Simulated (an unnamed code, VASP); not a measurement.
**Two plane-wave programs on Si3IrRu**

```
Si Ru Ir
1.0
     4.00700    0.00000    0.00000
     0.00000    4.00700    0.00000
     0.00000    0.00000    4.00700
Si Ru Ir
3 1 1
Direct
  0.50000 0.00000 0.00000
  0.00000 0.50000 0.00000
  0.00000 0.00000 0.50000
  0.50000 0.50000 0.50000
  0.00000 0.00000 0.00000
```

Change from the starting cell: species swapped into the MgAgF3 type (Pm-3m, No. 221).

Alike in both runs: task relaxation of cell and atoms; functional PBE; k mesh 4 × 4 × 4; occupations gaussian, width 0.1 eV; no spin polarisation.

|  | VASP | unnamed code |
| --- | --- | --- |
| version | VASP 6.6.1 | unnamed code |
| potentials or method | VASP PAW PBE potentials, release 64 (Si, Ru_pv, Ir) | scalar-relativistic, plane waves, PAW |
| plane-wave cutoff (eV) | 600 | 420 |
| valence electrons in the cell | 35 | 45 |

The unnamed code gave:

```
gap on the k mesh at the Fermi level, each at its own relaxed structure (eV) : none
relaxed volume (Å³/atom)                                                     : 18.84
relaxed cell length with the largest relative difference (Å)                 : 4.550
energy change over the relaxation (meV/atom)                                 : -1346
```

**Question.** What did VASP give for the same quantities?

**Answer.** gap on the k mesh at the Fermi level, each at its own relaxed structure (eV): none; relaxed volume (Å³/atom): 18.89; relaxed cell length with the largest relative difference (Å): 4.554; energy change over the relaxation (meV/atom): -1370.

A gap of «none» marks a metal or a gap that the smearing closes. The two sets of potentials don't hold the same shells in valence.

Caveats: the k mesh is coarse (spacing up to 0.39 Å⁻¹), so the values aren't converged; the volume moved by over 15 % (VASP). The runs have no spin-orbit coupling, so splittings on Ir are missing.

Cost of the runs:

- unnamed code: 15 s of wall time on 1 thread of an Arm Neoverse V1, started by `dft run input.yaml --threads 1 --pin off --max-ram 2560MiB --backend cpu --events-out ev --progress --plain --runs-dir out`.

Each run was timed once on a shared host, so it is rough. The unnamed code's time covers its whole relaxation, of 8 steps. The unnamed code was a development build. These times show the scale of the cost.
